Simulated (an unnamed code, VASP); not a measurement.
# WS2 (2H WS2 monolayer) in two plane-wave programs, part 2 of 2

Wanted: the spread between two codes on one cell, functional and k mesh. Of the first pair: The structure shown is the start of the unnamed-code relaxation below; VASP solves that cell, so the two are compared at the walk's first step.

VASP 6.6.1 and the unnamed code.

So far: The structure; the unnamed code: relaxation, PBE; VASP: single point, PBE, start cell, pair 1.

**4. Comparison**

Known differences besides the potentials themselves: the data sets hold 26 valence electrons in the unnamed code (on its PAW soft_1 files) and 18 in VASP; the cutoff is 420 eV in the unnamed code and 520 eV in VASP. Total energies have different zeros and are not compared.

Forces (eV/Å; atoms numbered as in POSCAR):

| atom | unnamed code x, y, z | VASP x, y, z |
| --- | --- | --- |
| W1 | 0.000, 0.000, 0.000 | 0.000, 0.000, 0.000 |
| S2 | 0.000, 0.000, -3.095 | 0.000, 0.000, -3.185 |
| S3 | 0.000, 0.000, 3.095 | 0.000, 0.000, 3.185 |

The forces differ by 42 meV/Å r.m.s., which is 2.8 % of the r.m.s. force of 1.501 eV/Å (both taken over all components). Where the cell holds vacuum, a pressure given here is an average over it and none of the material.

**5. The unnamed code: relaxation, PBE**

This run makes the geometry at which the two programs are then compared.

The structure compared here is the end of the unnamed-code relaxation.

This is the run of step 2 again, met here at its other cell.

**6. VASP: single point, PBE, cell relaxed in part, pair 2**

The same cell, functional, mesh and smearing now go to VASP, with its own data sets.

Input file INCAR:

```
SYSTEM = WS2
PREC = Accurate
ENCUT = 600
EDIFF = 1E-06
NELM = 120
ISMEAR = -1
SIGMA = 0.05
LREAL = .FALSE.
ALGO = Normal
GGA = PE
NBANDS = 15
LASPH = .TRUE.
LORBIT = 11
LWAVE = .FALSE.
LCHARG = .FALSE.
ISIF = 2
GGA_COMPAT = .FALSE.
EFERMI = MIDGAP
```

Input file POSCAR:

```
WS2
1.0
    3.1881700305      0.0000000000      0.0000000000
   -1.5940850152      2.7610362380      0.0000000000
    0.0000000000      0.0000000000     16.4600000000
W S
1 2
Direct
    0.0000000000      0.0000000000      0.5000000000
    0.3333333333      0.6666666667      0.5954464019
    0.3333333333      0.6666666667      0.4045535981
```

Input file KPOINTS:

```
Automatic mesh
0
Gamma
6 6 1
0 0 0
```

PAW data sets: W and S (PBE family, release 64).

Run with:

```bash
$ mpirun -np 1 vasp_std
```

Numbers of over 12 decimals in the logs are rounded to 6 here.

Output:

```text
[... set-up lines as in an earlier step ...]
 entering main loop
       N       E                     dE             d eps       ncg     rms          rms(c)
DAV:   1     0.124364711626E+03    0.12436E+03   -0.72260E+03   210   0.103E+03
DAV:   2    -0.103730040528E+02   -0.13474E+03   -0.12298E+03   335   0.199E+02
DAV:   3    -0.248773673600E+02   -0.14504E+02   -0.14279E+02   294   0.700E+01
DAV:   4    -0.252014841250E+02   -0.32412E+00   -0.32344E+00   274   0.126E+01
[...]
DAV:  19    -0.237228821839E+02   -0.49298E-05   -0.13050E-07   224   0.203E-03    0.806E-04
DAV:  20    -0.237228875891E+02   -0.54052E-05   -0.45856E-07   191   0.225E-03    0.894E-04
DAV:  21    -0.237228878988E+02   -0.30969E-06   -0.26353E-08   203   0.945E-04
   1 F= -.23722888E+02 E0= -.23722888E+02  d E =-.363722E-08
```

Parts of OUTCAR (step 6):

```text
  Total       -0.2622745     -0.2622745     -0.2079375     -0.0000000      0.0000000      0.0000000
  in kB       -2.9001682     -2.9001682     -2.2993234     -0.0000000      0.0000000      0.0000000
  external PRESSURE =      -2.6998866 kB  Pullay stress =       0.0000000 kB

 POSITION                                       TOTAL-FORCE (eV/Angst)
 -----------------------------------------------------------------------------------
      0.00000      0.00000      8.23000         0.000000      0.000000      0.000000
     -0.00000      1.84069      9.80105        -0.000000     -0.000000     -0.063429
     -0.00000      1.84069      6.65895        -0.000000     -0.000000      0.063429
 -----------------------------------------------------------------------------------
    total drift:                                0.000000     -0.000000     -0.000000

  FREE ENERGIE OF THE ION-ELECTRON SYSTEM (eV)
  ---------------------------------------------------
  free  energy   TOTEN  =       -23.7228878988 eV

  energy  without entropy=      -23.7228878951  energy(sigma->0) =      -23.72288790

[... 1 part as in an earlier step ...]

[... 2 further parts left out ...]
[key lines of the parts left out:]
E-fermi :  -0.5872
```

**7. Comparison**

What differs besides the data sets and the points named for the pairs above, as far as they apply: the data sets hold 26 valence electrons in the unnamed code (on its PAW soft_1 files) and 18 in VASP; the cutoff is 420 eV in the unnamed code and 600 eV in VASP; the unnamed code's pressure holds a Pulay correction, VASP's none. Total energies have different zeros and are not compared.

Compared:

| quantity | unnamed code | VASP | difference |
| --- | --- | --- | --- |
| pressure (GPa) | -0.01 | -0.27 | +0.26 |
| gap on the k mesh (eV) | 1.806 | 1.798 | +0.008 |

Forces (eV/Å; atoms numbered as in POSCAR):

| atom | unnamed code x, y, z | VASP x, y, z |
| --- | --- | --- |
| W1 | 0.000, 0.000, 0.000 | 0.000, 0.000, 0.000 |
| S2 | 0.000, 0.000, 0.002 | 0.000, 0.000, -0.063 |
| S3 | 0.000, 0.000, -0.002 | 0.000, 0.000, 0.063 |

The forces differ by 31 meV/Å r.m.s., where the r.m.s. force is 0.001 eV/Å in the unnamed code and 0.030 eV/Å in VASP: the atoms lie near their places of rest in the unnamed code, so a percentage would say little (all taken over all components). A gap on the mesh is an upper bound, since the band edges may lie between its points; neither run holds spin-orbit coupling, which can move the band edges of a compound of W. Where the cell holds vacuum, a pressure given here is an average over it and none of the material.

**8. Further runs**

Further runs change the set-up of one program: the unnamed code's method, potentials or start, or VASP's data sets, cutoff or form of LDA. The table gives the unnamed code less VASP for each quantity, since a change that brings one quantity closer may part another.

| run | r.m.s. force difference (meV/Å) | pressure (GPa) | gap on the k mesh (eV) |
| --- | --- | --- | --- |
| as above | 31 | 0.26 | 0.0078 |
| VASP with the data sets W_sv and S and a cutoff of 500 eV | 1.2 | 0.021 | -0.0025 |

**9. Outcome**

```json
{
 "r.m.s. force difference (single point, PBE, start cell, pair 1)": "2.8 % of the r.m.s. force",
 "r.m.s. force difference (single point, PBE, cell relaxed in part, pair 2)": "31 meV/Å"
}
```

The r.m.s. force difference is 31 meV/Å (single point, PBE, cell relaxed in part, pair 2), beyond the 12 meV/Å picked in this series as the mark of a large difference. The data sets hold unlike numbers of valence electrons (26 in the unnamed code and 18 in VASP), so part of the differences may come from the potentials. Single point, PBE, cell relaxed in part, pair 2, VASP with the data sets W_sv and S and a cutoff of 500 eV: r.m.s. force difference goes from 31 to 1.2 meV/Å; the difference in pressure goes from 0.26 to 0.021 GPa; the difference in gap on the k mesh goes from 0.0078 to -0.0025 eV. How closely two codes agree says nothing of how well the functional describes the real material.

[Lines on the potential files, build, host, timing and source positions are cut from VASP's logs without a mark.]

[Logs are printed without paths, hosts, clocks, repeated set-up lines and the standing remarks that a program may print on its own settings, such as how far it seeks lower states.]

[Hosts, paths, dates, database ids (printed as entryN), source tags and the programs' standing remarks are cut or masked in the printed files.]

[VASP runs that did not converge can be left out without a line of their own.]
